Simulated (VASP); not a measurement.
OSZICAR of a VASP run on HgSe (zinc blende):

### OSZICAR
```
       N       E                     dE             d eps       ncg     rms          rms(c)
DAV:   1     0.110571783164E+03    0.11057E+03   -0.88612E+03   528   0.125E+03
DAV:   2     0.897623685012E+00   -0.10967E+03   -0.10429E+03   570   0.277E+02
DAV:   3    -0.360685920978E+01   -0.45045E+01   -0.44814E+01   610   0.578E+01
DAV:   4    -0.363186166100E+01   -0.25002E-01   -0.24998E-01   555   0.432E+00
DAV:   5    -0.363200899738E+01   -0.14734E-03   -0.14733E-03   625   0.314E-01    0.862E+00
DAV:   6    -0.334714200494E+01    0.28487E+00   -0.58551E-01   737   0.118E+01    0.651E+00
DAV:   7    -0.333767720962E+01    0.94648E-02   -0.14611E-01   585   0.319E+00    0.269E+00
DAV:   8    -0.333799898207E+01   -0.32177E-03   -0.19551E-02   520   0.204E+00    0.255E-01
DAV:   9    -0.333798546764E+01    0.13514E-04   -0.24137E-03   625   0.776E-01    0.111E-01
DAV:  10    -0.333804220321E+01   -0.56736E-04   -0.25373E-04   530   0.236E-01    0.378E-02
DAV:  11    -0.333808605358E+01   -0.43850E-04   -0.10079E-04   540   0.939E-02    0.151E-02
DAV:  12    -0.333808474045E+01    0.13131E-05   -0.12645E-05   620   0.575E-02    0.671E-03
DAV:  13    -0.333808607304E+01   -0.13326E-05   -0.36091E-06   540   0.137E-02    0.254E-03
DAV:  14    -0.333808608203E+01   -0.89881E-08   -0.13040E-07   380   0.312E-03
   1 F= -.33380861E+01 E0= -.33379736E+01  d E =-.333809E+01
       N       E                     dE             d eps       ncg     rms          rms(c)
DAV:   1    -0.704270177900E+01   -0.37046E+01   -0.82809E+01   530   0.118E+02    0.238E+01
DAV:   2    -0.400768481626E+01    0.30350E+01   -0.68804E+00   520   0.377E+01    0.811E+00
DAV:   3    -0.357723735675E+01    0.43045E+00   -0.75332E-01   555   0.934E+00    0.787E+00
DAV:   4    -0.346452205098E+01    0.11272E+00   -0.19130E-01   525   0.383E+00    0.240E+00
DAV:   5    -0.346063378879E+01    0.38883E-02   -0.12618E-02   560   0.110E+00    0.333E-01
DAV:   6    -0.346122901803E+01   -0.59523E-03   -0.14332E-03   590   0.330E-01    0.886E-02
DAV:   7    -0.346153124518E+01   -0.30223E-03   -0.28602E-04   575   0.126E-01    0.670E-02
DAV:   8    -0.346159637495E+01   -0.65130E-04   -0.89907E-05   565   0.798E-02    0.131E-02
DAV:   9    -0.346160249693E+01   -0.61220E-05   -0.77387E-06   570   0.212E-02    0.110E-02
DAV:  10    -0.346160333588E+01   -0.83895E-06   -0.20082E-06   542   0.102E-02
   2 F= -.34616033E+01 E0= -.34614909E+01  d E =-.123517E+00
       N       E                     dE             d eps       ncg     rms          rms(c)
DAV:   1    -0.366422818441E+01   -0.20263E+00   -0.41159E+00   545   0.245E+01    0.306E+00
DAV:   2    -0.348967046808E+01    0.17456E+00   -0.43588E-01   540   0.100E+01    0.979E-01
DAV:   3    -0.347122182847E+01    0.18449E-01   -0.61305E-02   525   0.243E+00    0.990E-01
DAV:   4    -0.346994198942E+01    0.12798E-02   -0.44944E-03   545   0.685E-01    0.106E-01
DAV:   5    -0.346981440914E+01    0.12758E-03   -0.12668E-03   545   0.508E-01    0.125E-01
DAV:   6    -0.346984354674E+01   -0.29138E-04   -0.17829E-04   560   0.169E-01    0.194E-02
DAV:   7    -0.346984819341E+01   -0.46467E-05   -0.43837E-06   615   0.250E-02    0.138E-02
DAV:   8    -0.346985421288E+01   -0.60195E-05   -0.96122E-06   540   0.224E-02    0.254E-03
DAV:   9    -0.346985428012E+01   -0.67241E-07   -0.87106E-08   420   0.248E-03
   3 F= -.34698543E+01 E0= -.34697418E+01  d E =-.131768E+00
```

Problem. Which electronic solver shows in the log?

Solution. It is blocked Davidson (ALGO = Normal, or the opening steps of other solvers). The INCAR had ALGO = Normal.

Problem. Can the final energy be trusted as converged?

Solution. The run converged. It stopped with EDIFF = 1E-6, NELM = 100, NSW = 60 and EDIFFG = -0.01 after 3 ionic steps (revPBE GGA, plane waves, VASP's PBE PAW potentials (set 64)). Energy and stress use the plane-wave basis of the starting cell.

The compound is HgSe in the zinc blende structure. This run relaxes it. Symmetry was kept, so distortions that lower it aren't found.
